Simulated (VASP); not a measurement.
OSZICAR of a VASP run on GaN (wurtzite):

File OSZICAR:
```
       N       E                     dE             d eps       ncg     rms          rms(c)
DAV:   1     0.295852777634E+03    0.29585E+03   -0.20110E+04  4684   0.330E+03
DAV:   2     0.107957626733E+02   -0.28506E+03   -0.27636E+03  4946   0.567E+02
DAV:   3    -0.265816438367E+02   -0.37377E+02   -0.37006E+02  5130   0.164E+02
DAV:   4    -0.282256021057E+02   -0.16440E+01   -0.16388E+01  6244   0.361E+01
DAV:   5    -0.282522243625E+02   -0.26622E-01   -0.26610E-01  5062   0.425E+00    0.108E+01
DAV:   6    -0.242192060692E+02    0.40330E+01   -0.15344E+01  8132   0.573E+01    0.307E+00
DAV:   7    -0.243441422716E+02   -0.12494E+00   -0.17220E+00  4830   0.119E+01    0.267E+00
DAV:   8    -0.243453061719E+02   -0.11639E-02   -0.30197E-01  7224   0.849E+00    0.910E-01
DAV:   9    -0.243209012946E+02    0.24405E-01   -0.12327E-01  8110   0.591E+00    0.350E-01
DAV:  10    -0.243219614352E+02   -0.10601E-02   -0.63694E-03  5384   0.913E-01    0.155E-01
DAV:  11    -0.243218670847E+02    0.94351E-04   -0.16731E-03  6956   0.756E-01    0.310E-02
DAV:  12    -0.243218834491E+02   -0.16364E-04   -0.19939E-04  4926   0.109E-01    0.168E-02
DAV:  13    -0.243218830166E+02    0.43250E-06   -0.34543E-05  6390   0.135E-01    0.100E-02
DAV:  14    -0.243218834720E+02   -0.45537E-06   -0.45089E-06  7030   0.359E-02    0.780E-04
DAV:  15    -0.243218834484E+02    0.23537E-07   -0.58717E-07  6398   0.110E-02
   1 F= -.24321883E+02 E0= -.24321883E+02  d E =-.400186E-13
```

Task: Which electronic solver shows in the log?

Result: It is blocked Davidson (ALGO = Normal, or the opening steps of other solvers). The INCAR had ALGO = Normal.

Task: Can the final energy be trusted as converged?

Result: Self-consistency was reached. It stopped with EDIFF = 1E-7, NELM = 100 (PBE GGA, plane waves, VASP's PBE PAW potentials (set 64)).

The compound is GaN in the wurtzite structure. This cell was strained or had an atom moved on purpose.
